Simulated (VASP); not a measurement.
The system is Cd2CuO3.

```
Cd Cu O
1.0
     4.23480    0.00000    0.00000
    -2.11740    3.66744    0.00000
     0.00000    0.00000    6.75445
Cd Cu O
2 1 3
Direct
  0.00000 0.00000 0.20573
  0.00000 0.00000 0.79427
  0.00000 0.00000 0.50000
  0.50000 0.00000 0.00000
  0.00000 0.50000 0.00000
  0.50000 0.50000 0.00000
```

The cell was built by a generator and needn't be a form met in nature.

| Item | Value |
| --- | --- |
| Program | VASP 6.6.1 |
| Task | relaxation of cell and atoms |
| Functional | PBE |
| Potentials or basis | VASP PAW PBE potentials, release 64 (Cd, Cu, O) |
| Cutoff | 520 eV |
| k mesh | 4 × 4 × 2 |
| Occupations | gaussian, width 0.15 eV |
| Spin | no spin polarisation |

At the start: pressure 19.3 GPa; volume 17.48 Å³/atom.

**Question.** Where does the relaxation end?

**Answer.** Over 20 steps the energy falls by 561.5 meV/atom and the volume is 19.47 Å³/atom (+11.4 %); space group P6/mmm (No. 191, to 0.05 Å).

The path:
```
step  energy change (eV)  largest force (eV/Å)  pressure (GPa)  volume (Å³)
   1              0.0000                8.9122           19.27       104.90
   2             27.1790                4.2316            0.04       136.48
   3              4.0235                2.3657           -0.62       129.64
   4             -2.7559                2.3414           -1.02       126.83
   5             -3.1464                0.8325            2.53       115.91
   6             -3.1992                1.4839            1.14       119.21
   7             -3.2098                1.3397            1.04       118.38
   8             -3.2114                1.2712            1.37       118.06
   9             -3.3302                0.2810           -1.63       120.94
  10             -3.3308                0.2047           -1.75       121.11
  11             -3.3611                0.1749           -0.28       118.14
  12             -3.3652                0.1655           -0.23       117.26
  13             -3.3668                0.1447            0.49       115.52
  14             -3.3672                0.1725            0.82       115.83
  15             -3.3670                0.1702            0.61       116.55
  16             -3.3663                0.1868            0.32       116.90
  17             -3.3665                0.1416           -0.26       116.82
  18             -3.3669                0.1314            0.42       116.64
  19             -3.3693                0.0167           -0.88       116.83
  20             -3.3693                0.0734           -0.29       116.82
```

Final structure:
```
CELL_PARAMETERS angstrom
4.13717 0.00000 0.00000
-2.06858 3.58289 0.00000
0.00000 0.00000 7.88071
ATOMIC_POSITIONS crystal
Cd 0.00000 0.00000 0.18271
Cd 0.00000 0.00000 0.81729
Cu 0.00000 0.00000 0.50000
O 0.50000 0.00000 0.00000
O 0.00000 0.50000 0.00000
O 0.50000 0.50000 0.00000
```

Caveat: the k mesh is coarse (spacing up to 0.47 Å⁻¹), so the values aren't converged; an odd number of electrons without spin polarisation forces a metal; a magnetic or distorted state may lie lower; the run has no spin polarisation.

The PBE cell relaxation behind this (6 atoms in its input) took 3.2 min on one MPI rank of Intel Xeon Platinum 8259CL (Skylake/Cascade Lake). Launch command: `mpirun -np 1 vasp_std > vasp.out`. The host was shared with other jobs, which can slow a run.
